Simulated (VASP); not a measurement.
Calculation: vdW-DF2, VASP's PBE PAW potentials (set 64) (plane waves; VASP).

VASP ran on this input.

### POSCAR
```
TiSe2
1
    1.8362026875    -3.1803964258    -0.0000000000
    1.8362026875     3.1803964258     0.0000000000
    0.0000000000     0.0000000000     6.3818473138
Ti Se
1 2
Direct
  0.0000000000   0.0000000000   0.0000000000
  0.3333330000   0.6666670000   0.2429123929
  0.6666670000   0.3333330000   0.7570876071
```

**INCAR**
```
SYSTEM = TiSe2
PREC = Accurate
ENCUT = 520
EDIFF = 1E-7
NELM = 100
ALGO = Normal
LREAL = .FALSE.
LASPH = .TRUE.
ISMEAR = -5
GGA = ML
ZAB_VDW = -1.8867
LUSE_VDW = .TRUE.
AGGAC = 0.0
LMAXMIX = 4
LWAVE = .FALSE.
LCHARG = .TRUE.
LORBIT = 11
NEDOS = 601
ISIF = 2
LEFG = .TRUE.
```

File KPOINTS:
```
Automatic
0
G
11 11 6
```

POTCAR, in this order: Ti_sv Se (PBE.64 set). Program: vasp_std.

**Question.** What will the output report for the number of irreducible k-points (NKPTS), largest plane-wave count, number of space-group operations, FFT grid (NGX, NGY, NGZ)?

**Answer.** 
The number of irreducible k-points (NKPTS) is 84 and the largest plane-wave count is 2024. The number of space-group operations comes out as 12 and the FFT grid (NGX, NGY, NGZ) comes out as 28 × 28 × 48.

The compound is TiSe2 in the 1T layered structure. It was relaxed first, which changed the volume by +14 %.
